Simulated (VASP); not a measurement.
Computed with HSE06 screened hybrid, VASP's PBE PAW potentials (set 64) (plane waves; VASP 6.6.1).

The input files of a VASP run:

INCAR:
```
AEXX = 0.25
ALGO = Normal
EDIFF = 1E-5
ENCUT = 400
GGA = PE
HFSCREEN = 0.2
ISIF = 0
ISMEAR = 0
ISYM = 0
LASPH = T
LCHARG = F
LHFCALC = T
LREAL = Auto
LWAVE = F
NELECT = 254.0
NELM = 50
NELMIN = 4
PREC = Normal
PRECFOCK = Fast
SIGMA = 0.05
SYSTEM = AlSi63
```

### KPOINTS
```
K-points
0
gamma
1 1 1
```

### POSCAR
```
AlSi63
10.9370750
  0.9999999726   0.0000000000   0.0000000000
  0.0000000000   0.9999999726   0.0000000000
  0.0000000000   0.0000000000   0.9999999726
Si Al
63 1
Cart
  0.4990357227   0.9993664032   0.9995872090
  0.6258429373   0.1248359653   0.1250398908
  0.7496259543   0.2497017762   0.9996359007
  0.8764432070   0.3756144092   0.1250751566
  0.7496543860   0.9995191421   0.2498669572
  0.8766004165   0.1248608036   0.3757048844
  0.9995376103   0.9994600740   0.9995613183
  0.1256495084   0.1257006690   0.1256976603
  0.2497055383   0.2497605664   0.0000117239
  0.3759935825   0.3756454111   0.1261477622
  0.4997156003   0.4995526703   0.9995549472
  0.6251910880   0.6250842311   0.1259151745
  0.7492156072   0.7493117147   0.9999137912
  0.8754949604   0.8755544576   0.1257118346
  0.2497635042   0.0001607942   0.2498785184
  0.3759353858   0.1262506901   0.3759787986
  0.5005061949   0.2486777920   0.2487589411
  0.6297363779   0.3728779439   0.3729151817
  0.7505445218   0.4982549625   0.2483182299
  0.8752576837   0.6250517955   0.3754117338
  0.4996549222   0.9994549673   0.4996881159
  0.6250246901   0.1260254253   0.6250800250
  0.7505768349   0.2481719732   0.4981128587
  0.8752462320   0.3751905719   0.6250908156
  0.7490941388   0.0000590422   0.7492539843
  0.8755140441   0.1256165537   0.8755984747
  0.9991887193   0.4991495022   0.9996723549
  0.1249481347   0.6258184869   0.1252201977
  0.2497319765   0.7497007059   0.9997049680
  0.3756188567   0.8766878508   0.1251060188
  0.9998972556   0.2497228675   0.2497505256
  0.1260801716   0.3756647961   0.3759223886
  0.2487769172   0.5002363560   0.2487766572
  0.3726864257   0.6300577186   0.3728895692
  0.4983013687   0.7506235707   0.2481718006
  0.6251608816   0.8752552105   0.3753579406
  0.9991748434   0.9992924798   0.4991301673
  0.1246965953   0.1247738319   0.6258493882
  0.2485349082   0.2485718439   0.5005154122
  0.3723428342   0.3727273770   0.6301848612
  0.6300215965   0.6303512182   0.6303751459
  0.7501030240   0.7501100965   0.4997735483
  0.8761923664   0.8764245296   0.6261548413
  0.2497404507   0.9995706671   0.7496880079
  0.3756202388   0.1247979202   0.8767978721
  0.4980372368   0.2480564721   0.7507210462
  0.6251176239   0.3750957153   0.8753270792
  0.7500204014   0.4996894269   0.7500881642
  0.8763980114   0.6260255485   0.8764682754
  0.9994132159   0.7496832256   0.2499416801
  0.1247954571   0.8767552381   0.3757126935
  0.9995051882   0.4995607980   0.4996865681
  0.1258246134   0.6250906696   0.6252140744
  0.2479731515   0.7507825029   0.4983311975
  0.3752421261   0.8753495841   0.6252283175
  0.9994632393   0.2497903239   0.7497290904
  0.1246133326   0.3756365763   0.8769185523
  0.2478650915   0.4983245501   0.7510002429
  0.3751891981   0.6251109328   0.8755400436
  0.4996222343   0.7502639500   0.7504176107
  0.6260474491   0.8765765841   0.8765591583
  0.9997919150   0.7492801892   0.7492204778
  0.1256396756   0.8754964463   0.8755207237
  0.4979016368   0.4981964987   0.4985284900
```

POTCAR, in this order: Si Al (PBE.64 set). Program: vasp_gam. Read from the step before: WAVECAR.

What VASP printed:

File OSZICAR:
```
       N       E                     dE             d eps       ncg     rms          rms(c)
DAV:   1    -0.399218428566E+03   -0.39922E+03   -0.12643E+01   320   0.808E+00    0.203E+01
DAV:   2    -0.399313273148E+03   -0.94845E-01   -0.31627E-01   416   0.123E+00    0.146E+01
DAV:   3    -0.399299905552E+03    0.13368E-01   -0.11312E-02   344   0.195E-01    0.867E+00
DAV:   4    -0.399293895482E+03    0.60101E-02   -0.24013E-03   360   0.978E-02    0.501E+00
DAV:   5    -0.399291826966E+03    0.20685E-02   -0.65503E-04   352   0.522E-02    0.287E+00
DAV:   6    -0.399291117393E+03    0.70957E-03   -0.20383E-04   360   0.298E-02    0.163E+00
DAV:   7    -0.399290886362E+03    0.23103E-03   -0.73378E-05   336   0.177E-02    0.928E-01
DAV:   8    -0.399290812197E+03    0.74165E-04   -0.25251E-05   200   0.107E-02    0.534E-01
DAV:   9    -0.399290792091E+03    0.20106E-04   -0.11579E-05   176   0.751E-03    0.302E-01
DAV:  10    -0.399290788291E+03    0.38003E-05   -0.42022E-06   176   0.459E-03
   1 F= -.39929079E+03 E0= -.39929079E+03  d E =-.106885E-06
```

OUTCAR:
```
------------------------ aborting loop because EDIFF is reached ----------------------------------------
  volume of cell :     1308.29
      direct lattice vectors                 reciprocal lattice vectors
    10.937074700  0.000000000  0.000000000     0.091432127  0.000000000  0.000000000
     0.000000000 10.937074700  0.000000000     0.000000000  0.091432127  0.000000000
     0.000000000  0.000000000 10.937074700     0.000000000  0.000000000  0.091432127
 POSITION                                       TOTAL-FORCE (eV/Angst)
 -----------------------------------------------------------------------------------
      5.45799     10.93015     10.93256        -0.036594     -0.016701     -0.022455
      6.84489      1.36534      1.36757         0.023881      0.041781      0.036841
      8.19872      2.73101     10.93309        -0.007516     -0.022423     -0.020917
      9.58573      4.10812      1.36796         0.013146      0.035371      0.017375
      8.19903     10.93182      2.73281        -0.009028     -0.020870     -0.022724
      9.58744      1.36561      4.10911         0.010217      0.021029      0.023015
     10.93202     10.93117     10.93228        -0.014585     -0.010982     -0.016405
      1.37424      1.37480      1.37476         0.022312      0.020510      0.022121
      2.73105      2.73165      0.00013        -0.016826     -0.022109     -0.007483
      4.11227      4.10846      1.37969         0.006994      0.031638      0.022864
      5.46543      5.46365     10.93221        -0.012263     -0.012718     -0.018643
      6.83776      6.83659      1.37714         0.002632      0.015982      0.014405
      8.19423      8.19528     10.93613        -0.015541     -0.026038     -0.022911
      9.57535      9.57600      1.37492         0.018931      0.010763      0.020515
      2.73168      0.00176      2.73294        -0.021531     -0.018935     -0.016947
      4.11163      1.38081      4.11211         0.011203      0.016293      0.016714
      5.47407      2.71981      2.72070        -0.034009     -0.016864     -0.007677
      6.88747      4.07819      4.07860         0.060838      0.033183      0.032469
      8.20876      5.44945      2.71588        -0.015227     -0.016397     -0.016296
      9.57276      6.83624      4.10591         0.015404      0.010159      0.009102
      5.46476     10.93111      5.46513        -0.012297     -0.015744     -0.010344
      6.83594      1.37835      6.83655         0.008587      0.012549      0.009895
      8.20912      2.71428      5.44790        -0.015303     -0.021757     -0.006249
      9.57263      4.10349      6.83667         0.008449      0.016461      0.009125
      8.19290      0.00065      8.19465        -0.016583     -0.028075     -0.018074
      9.57556      1.37388      9.57649         0.014298      0.021288      0.017354
     10.92820      5.45924     10.93349        -0.010570     -0.040428     -0.021681
      1.36657      6.84462      1.36954         0.031642      0.026392      0.028028
      2.73134      8.19953     10.93385        -0.023429     -0.012713     -0.014735
      4.10817      9.58840      1.36829         0.022921      0.008615      0.016898
     10.93595      2.73124      2.73154        -0.006343     -0.022363     -0.013846
      1.37895      4.10867      4.11149         0.022049      0.025621      0.011293
      2.72089      5.47112      2.72089        -0.011665     -0.031254     -0.008128
      4.07610      6.89099      4.07832         0.026172      0.060142      0.026524
      5.44996      8.20963      2.71427        -0.024117     -0.015575     -0.016012
      6.83743      9.57273      4.10532         0.003158      0.018653      0.007022
     10.92805     10.92934      5.45902        -0.015853     -0.016968     -0.029410
      1.36382      1.36466      6.84496         0.038505      0.043690      0.030755
      2.71824      2.71865      5.47417        -0.006869     -0.011435     -0.029798
      4.07234      4.07655      6.89238         0.029224      0.022525      0.066981
      6.89059      6.89420      6.89446         0.089862      0.079877      0.081497
      8.20393      8.20401      5.46606        -0.048924     -0.048345     -0.043791
      9.58298      9.58552      6.84830         0.015508      0.016110      0.041673
      2.73143     10.93238      8.19939        -0.023972     -0.019866     -0.006812
      4.10819      1.36492      9.58960         0.021949      0.020574      0.005839
      5.44707      2.71301      8.21069        -0.013115     -0.012891     -0.016702
      6.83696      4.10245      9.57352         0.000954      0.021256      0.006251
      8.20303      5.46514      8.20377        -0.035908     -0.053686     -0.034830
      9.58523      6.84689      9.58600         0.004881      0.041839      0.009061
     10.93066      8.19934      2.73363        -0.007096     -0.012722     -0.026680
      1.36490      9.58914      4.10920         0.017773      0.010910      0.025536
     10.93166      5.46373      5.46511        -0.016496     -0.011771     -0.007566
      1.37615      6.83666      6.83801         0.012339      0.018332      0.005480
      2.71210      8.21136      5.45029        -0.012201     -0.022915     -0.019406
      4.10405      9.57376      6.83817         0.011478      0.013562      0.004388
     10.93120      2.73198      8.19984        -0.017668     -0.026161     -0.011430
      1.36291      4.10837      9.59092         0.021511      0.035792      0.004518
      2.71092      5.45021      8.21375        -0.013572     -0.027439     -0.018510
      4.10347      6.83689      9.57585         0.016021      0.008698      0.017332
      5.46441      8.20569      8.20737        -0.051491     -0.048670     -0.051760
      6.84713      9.58718      9.58699         0.034769      0.010329      0.011844
     10.93480      8.19493      8.19428        -0.020644     -0.026353     -0.012599
      1.37413      9.57537      9.57564         0.020876      0.014196      0.020603
      5.44559      5.44881      5.45244        -0.071246     -0.072954     -0.082496
 -----------------------------------------------------------------------------------
    total drift:                                0.056427      0.068382      0.059815
  FREE ENERGIE OF THE ION-ELECTRON SYSTEM (eV)
  ---------------------------------------------------
  free  energy   TOTEN  =      -399.2907882910 eV

  energy  without entropy=     -399.2907881841  energy(sigma->0) =     -399.29078824

  exchange ACFDT corr.  =         0.00000000  see jH, gK, PRB 81, 115126
```
(Selected blocks of OUTCAR.)

The cell is charged, with a uniform compensating background. The supercell is sampled at Γ alone, which is coarse: total energies, pressure and levels can be off, energies of defects by several tenths of an eV.

The cell is a supercell with a defect, built from Si (diamond): Al_Si, charge +1. Aluminium is a shallow acceptor in silicon, normally neutral or negative; this charge leaves two holes in states from the top of the valence band, not an emptied deep defect level. The cell's shape comes from a PBE relaxation. The run is not spin-polarised, so no state with unpaired spins was tried.
